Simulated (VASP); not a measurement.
Method: LDA (Ceperley-Alder, Perdew-Zunger), VASP's LDA PAW potentials (set 64) (plane waves; VASP 6.6.1).

The input files of a VASP run:

File POSCAR:
```
Cu
1
    0.0000000000     1.7943484942     1.7943484942
    1.7943484942     0.0000000000     1.7943484942
    1.7943484942     1.7943484942     0.0000000000
Cu
1
Direct
  0.0000000000   0.0000000000   0.0000000000
```

KPOINTS:
```
kpoints
0
gamma
16 16 16
0 0 0
```

INCAR:
```
ALGO = Normal
EDIFF = 1E-8
EDIFFG = -0.001
ENCUT = 400
IBRION = 1
ISIF = 2
ISMEAR = 1
LASPH = .True.
LCHARG = .False.
LMAXMIX = 4
LREAL = .False.
LWAVE = .False.
NELM = 100
NSW = 30
PREC = Accurate
SIGMA = 0.1
SYSTEM = Cu
```

POTCAR, in this order: Cu (LDA.64 set). Program: vasp_std.

What VASP printed:

OSZICAR:
```
       N       E                     dE             d eps       ncg     rms          rms(c)
DAV:   1     0.290013946758E+02    0.29001E+02   -0.48307E+03  2739   0.173E+03
DAV:   2    -0.534389851478E+01   -0.34345E+02   -0.32097E+02  2639   0.178E+02
DAV:   3    -0.568284773117E+01   -0.33895E+00   -0.33827E+00  3077   0.260E+01
DAV:   4    -0.568512512077E+01   -0.22774E-02   -0.22772E-02  3253   0.192E+00
DAV:   5    -0.568515100900E+01   -0.25888E-04   -0.25889E-04  3181   0.164E-01    0.797E+00
DAV:   6    -0.511606373035E+01    0.56909E+00   -0.18475E+01  2740   0.102E+02    0.410E+00
DAV:   7    -0.470799214205E+01    0.40807E+00   -0.28959E+00  2778   0.403E+01    0.556E-01
DAV:   8    -0.469494781201E+01    0.13044E-01   -0.70539E-03  3047   0.175E+00    0.332E-01
DAV:   9    -0.469288000792E+01    0.20678E-02   -0.12178E-02  2884   0.235E+00    0.181E-02
DAV:  10    -0.469288996653E+01   -0.99586E-05   -0.34586E-05  3829   0.112E-01    0.532E-03
DAV:  11    -0.469289206886E+01   -0.21023E-05   -0.50217E-07  2960   0.133E-02    0.713E-04
DAV:  12    -0.469289206767E+01    0.11821E-08   -0.20518E-08  2294   0.328E-03
   1 F= -.46928921E+01 E0= -.46928630E+01  d E =-.469289E+01
```

File OUTCAR:
```
------------------------ aborting loop because EDIFF is reached ----------------------------------------
  FORCE on cell =-STRESS in cart. coord.  units (eV):
  Direction    XX          YY          ZZ          XY          YZ          ZX
  --------------------------------------------------------------------------------------
  Total       -0.6862388     -0.6862388     -0.6862388     -0.0000000     -0.0000000     -0.0000000
  in kB      -95.1558444    -95.1558444    -95.1558444     -0.0000000     -0.0000000     -0.0000000
  external PRESSURE =     -95.1558444 kB  Pullay stress =       0.0000000 kB
  volume of cell :       11.55
      direct lattice vectors                 reciprocal lattice vectors
     0.000000000  1.794348494  1.794348494    -0.278652671  0.278652671  0.278652671
     1.794348494  0.000000000  1.794348494     0.278652671 -0.278652671  0.278652671
     1.794348494  1.794348494  0.000000000     0.278652671  0.278652671 -0.278652671
 POSITION                                       TOTAL-FORCE (eV/Angst)
 -----------------------------------------------------------------------------------
      0.00000      0.00000      0.00000         0.000000      0.000000     -0.000000
 -----------------------------------------------------------------------------------
    total drift:                                0.000000      0.000000      0.000000
  FREE ENERGIE OF THE ION-ELECTRON SYSTEM (eV)
  ---------------------------------------------------
  free  energy   TOTEN  =        -4.6928920677 eV

  energy  without entropy=       -4.6928049141  energy(sigma->0) =       -4.69286302

 reached required accuracy - stopping structural energy minimisation
```
(Selected blocks of OUTCAR.)

The compound is Cu in the fcc structure. This cell is one point of a volume scan, at 1.06 of the reference volume. The start is the result of an earlier pass.
